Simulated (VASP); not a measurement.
# YbGeBH (a cell with a defect) in VASP: further runs, part 2 of 2

VASP 6.6.1. The steps go on from the part before.

**5. Single point, PBE+U, collinear spin, typed start**

INCAR reads:

```
SYSTEM = YbGeBH
PREC = Accurate
ENCUT = 520
EDIFF = 1E-6
ISMEAR = -1
SIGMA = 0.1
LREAL = .False.
LASPH = .True.
NELM = 150
ALGO = Fast
ISIF = 2
LWAVE = .False.
LCHARG = .True.
ISPIN = 2
MAGMOM = 0 0 0 1
LORBIT = 11
LMAXMIX = 6
LDAU = .True.
LDAUTYPE = 2
LDAUL = -1 -1 -1 3
LDAUU = 0 0 0 3.12
LDAUJ = 0 0 0 0
LDAUPRINT = 1
GGA = PE
LELF = .True.
LVHAR = .True.
NBANDS = 33
```

KPOINTS reads:

```
Automatic mesh
0
Gamma
  5 5 4
  0 0.5 0.5
```

POSCAR reads:

```
YbGeBH
1.0
    1.9681710000      3.4782240000     -0.0632520000
   -1.9306250000      3.4565470000     -0.0448000000
   -0.0213350000     -0.0721320000      4.2759650000
B H Ge Yb
1 1 1 1
Direct
    0.6502150000      0.6881860000      0.5493520000
    0.6887940000      0.6817220000      0.9175710000
    0.3523700000      0.3465350000      0.4504580000
    0.9879120000      0.0042550000      0.0235580000
```

Potentials or basis: VASP PAW PBE potentials, release 64 (B, H, Ge_d, Yb).

Run with:

```sh
cat potpaw_PBE.64/B/POTCAR potpaw_PBE.64/H/POTCAR potpaw_PBE.64/Ge_d/POTCAR potpaw_PBE.64/Yb/POTCAR > POTCAR
mpirun -np 1 vasp_std > vasp.out
```

OUTCAR:

```text
SYSTEM = YbGeBH
   PREC = Accurate
   ENCUT = 520
   EDIFF = 1E-6
   ISMEAR = -1
   LREAL = .False.
   LASPH = .True.
   NELM = 150
   ISIF = 2
   ISPIN = 2
   LORBIT = 11
   GGA = PE

 ion  position               nearest neighbor table
   1  0.650  0.688  0.549-   3 2.24   3 2.28   3 2.45
   2  0.689  0.682  0.918-   4 2.19   4 2.35
   3  0.352  0.347  0.450-   1 2.24   1 2.28   1 2.45   4 2.87   4 2.89   4 3.01   4 3.23   4 3.30

   4  0.988  0.004  0.024-   2 2.19   2 2.35   3 2.87   3 2.89   3 3.01   3 3.23   3 3.30

  LATTYP: Found a triclinic cell.
 ALAT       =     6.8320776000
 B/A-ratio  =     0.5706755913
 C/A-ratio  =     1.1752164955
 COS(alpha) =     0.0043142876
 COS(beta)  =     0.4333740773
 COS(gamma) =     0.8616201824

  Lattice vectors:

 A1 = (  -5.8669670000,  -3.4999010000,   0.0817040000)
 A2 = (  -3.8987960000,  -0.0216770000,   0.0184520000)
 A3 = (  -0.0162110000,  -6.8626390000,  -4.1679130000)

Analysis of symmetry for initial positions (statically):
[... 1988 lines left out ...]
  -------------------------------------------------------------------------------------
  Total       -3.6684026     -4.9475959     -2.4627821      0.3796016      0.0856883      0.0732887
  in kB     -101.7086559   -137.1750562    -68.2821063     10.5246822      2.3757593      2.0319729
  external PRESSURE =    -102.3886061 kB  Pullay stress =       0.0000000 kB

 VOLUME and BASIS-vectors are now :
 -----------------------------------------------------------------------------
  energy-cutoff  :      520.00
  volume of cell :       57.79
      direct lattice vectors                 reciprocal lattice vectors
     1.968171000  3.478224000 -0.063252000     0.255712517  0.142873831  0.003686046
    -1.930625000  3.456547000 -0.044800000    -0.257293482  0.145612168  0.001172587
    -0.021335000 -0.072132000  4.275965000     0.001086908  0.003639057  0.233932149

 POSITION                                       TOTAL-FORCE (eV/Angst)
 -----------------------------------------------------------------------------------
     -0.06062      4.60071      2.27705         0.441957      0.506512      1.806770
      0.01994      4.68600      3.84939        -0.103764     -0.357308     -1.468985
      0.01488      2.39094      1.88833        -0.426064     -0.657561      0.491464
      1.93566      3.44919      0.03806         0.087871      0.508357     -0.829250
 -----------------------------------------------------------------------------------
    total drift:                               -0.000226     -0.000096     -0.000940

  FREE ENERGIE OF THE ION-ELECTRON SYSTEM (eV)
  ---------------------------------------------------
  free  energy   TOTEN  =       -18.1160431703 eV

  energy  without entropy=      -18.0938579193  energy(sigma->0) =      -18.10495054

 total charge

# of ion       s       p       d       f       tot
--------------------------------------------------
    1        0.643   0.913   0.000   0.000   1.556
    2        0.520   0.013   0.000   0.000   0.533
    3        1.100   1.281  10.012   0.000  12.393
    4        2.100   6.033   0.402  13.696  22.231
--------------------------------------------------
tot          4.364   8.239  10.415  13.696  36.713

 magnetization (x)

# of ion       s       p       d       f       tot
--------------------------------------------------
    1       -0.000  -0.000   0.000   0.000  -0.000
    2        0.000  -0.000   0.000   0.000   0.000
    3       -0.000   0.000  -0.000   0.000  -0.000
    4        0.000  -0.000  -0.000  -0.000  -0.000
--------------------------------------------------
tot         -0.000  -0.000  -0.000  -0.000  -0.001
```

Run time: 6.3 min. Hardware: 1 thread of Intel Xeon Platinum 8559C (Emerald Rapids), shared host; peak memory 0.34 GiB.

Results:

| Property | Result |
| --- | --- |
| Free energy | -18.1160 eV |
| Pressure | -10.2 GPa |
| Largest force | 1.928 eV/Å |
| Band gap on the k mesh | none (metal or under the smearing width) |
| Net moment | 0.00 μB per cell |
| Valence electrons inside the program's atomic spheres | B 1.56; H 0.53; Ge 12.39; Yb 22.23 |

Forces in eV/Å, atoms in the order of the input:
```
B    0.442  0.507  1.807
H   -0.104 -0.357 -1.469
Ge  -0.426 -0.658  0.491
Yb   0.088  0.508 -0.829
```

Stress tensor (GPa, compression positive):
```
-10.17   1.05   0.20
  1.05 -13.72   0.24
  0.20   0.24  -6.83
```

Levels at points of the mesh, in eV from the Fermi level:
Spin up:
```csv
k point,band 18,band 19,band 20,band 21,band 22,band 23,band 24,band 25
"(0.00, 0.10, 0.12)",-0.80,-0.78,-0.73,-0.53,1.85,2.64,2.69,3.38
```
Spin down:
```tsv
k point	band 18	band 19	band 20	band 21	band 22	band 23	band 24	band 25
(0.00, 0.10, 0.12)	-0.80	-0.78	-0.73	-0.53	1.45	1.86	2.64	3.38
```

Eigenvalues of the final occupation matrices:
| site | spin | trace | eigenvalues |
| --- | --- | --- | --- |
| site 4 f | 1 | 6.85 | 0.97 0.97 0.98 0.98 0.98 0.98 0.98 |
| site 4 f | 2 | 6.85 | 0.97 0.97 0.98 0.98 0.98 0.98 0.98 |

Caveat: the k mesh is coarse (spacing up to 0.37 Å⁻¹), so the values aren't converged; spin-orbit coupling is left out, which moves the levels of the heavy elements. The state reached can hang on the start; a lower one may exist.

**6. Overview**

```csv
level,spin,U,gap on the mesh (eV),pressure (GPa),moment (μB),largest force (eV/Å)
PBE+U,"collinear, zero start",Yb f U = 3.12 eV,none,-9.6,0.00,1.92
PBE+U,"collinear, zero start",Yb f U = 8.0 eV,none,-8.8,0.00,2.15
revPBE+U,"collinear, zero start",Yb f U = 3.12 eV,none,-9.1,0.00,1.94
PBE+U,"collinear, typed start",Yb f U = 3.12 eV,none,-10.2,0.00,1.93
```

Alike in all rows: task single point; potentials or basis VASP PAW PBE potentials, release 64 (B, H, Ge_d, Yb); cell as given; k mesh 5 × 5 × 4, shifted; cutoff (eV) 520; smearing fermi-dirac 0.1 eV; the mesh is coarse, so values aren't converged.

Caveats: all runs use coarse meshes; spin-orbit coupling is left out, which moves the levels of the heavy elements; the PAW data sets were made with another functional, which shifts forces and pressure a little (some runs).

Absolute energies hang on the potentials; compare differences alone.
